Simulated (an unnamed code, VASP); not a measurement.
**Cd2SO: VASP beside the unnamed code**

```
O Cd S
1.0
     3.91897    0.00000    0.00000
     0.00000    3.91897    0.00000
     0.00000    0.00000    5.28804
O Cd S
1 2 1
Direct
  0.00000 0.00000 0.00000
  0.00000 0.50000 0.79685
  0.50000 0.00000 0.20315
  0.50000 0.50000 0.50000
```

Alike in both runs: task single point; functional r2SCAN; k mesh 6 × 6 × 6; occupations fermi-dirac, width 0.02 eV; no spin polarisation.

|  | VASP | unnamed code |
| --- | --- | --- |
| version | VASP 6.6.1 | unnamed code |
| potentials or method | VASP PAW PBE potentials, release 64 (O, Cd, S) | plane waves, PAW |
| plane-wave cutoff (eV) | 520 | 500 |
| valence electrons in the cell | 36 | 52 |

```csv
,VASP,unnamed code,unnamed code less VASP
pressure (GPa),0.7,0.0,-0.71
largest component of the traceless stress (GPa),0.11,0.01,-0.093
rms of the force components (eV/Å),0.018,0.000,-0.0180
```

The two sets of potentials don't hold the same shells in valence.

Caveats: the PAW data sets were made with another functional, which shifts forces and pressure a little (VASP).
